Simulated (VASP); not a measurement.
A convergence study with VASP on Te (trig): one setting is varied, all else stays as given below, so the limit is that of these other settings. ε∞ is the independent-particle value.

```xyz
3
Lattice="2.2300 -3.8625 0.0000 2.2300 3.8625 0.0000 0.0000 0.0000 5.9300" Properties=species:S:1:pos:R:3 pbc="T T T"
Te     0.5865     1.0158     3.9533
Te     3.2870     0.0000     0.0000
Te     0.5865    -1.0158     1.9767
```

The numbers are results of PBE GGA, VASP's PBE PAW potentials (set 64) (plane waves; VASP 6.6.1), not measurements. The tightest run used: 550 eV cut-off, 5×5×3 Γ-centred mesh, Gaussian smearing of 0.050 eV, potentials Te.

Question: The settings run are NBANDS = 10; NBANDS = 11; NBANDS = 13; NBANDS = 17; NBANDS = 25; NBANDS = 41; NBANDS = 73; NBANDS = 137. From which on does the mean ε∞ stay within 0.3  of the tightest run?

Answer: From NBANDS = 17 on: it is off by 0.26 there and by no more than 0.3 in any finer run, while NBANDS = 13 is off by 1.07.
| setting | mean ε∞ | bands | difference judged () |
|---|---|---|---|
| NBANDS = 10 | 24.36 | 10 | 10.47 |
| NBANDS = 11 | 31.67 | 11 | 3.16 |
| NBANDS = 13 | 33.76 | 13 | 1.07 |
| NBANDS = 17 | 34.57 | 17 | 0.26 |
| NBANDS = 25 | 34.77 | 25 | 0.06 |
| NBANDS = 41 | 34.81 | 41 | 0.02 |
| NBANDS = 73 | 34.81 | 73 | 0.02 |
| NBANDS = 137 | 34.83 | 137 | 0.00 |

The compound is Te in the trig structure. The cell was not relaxed at this level.
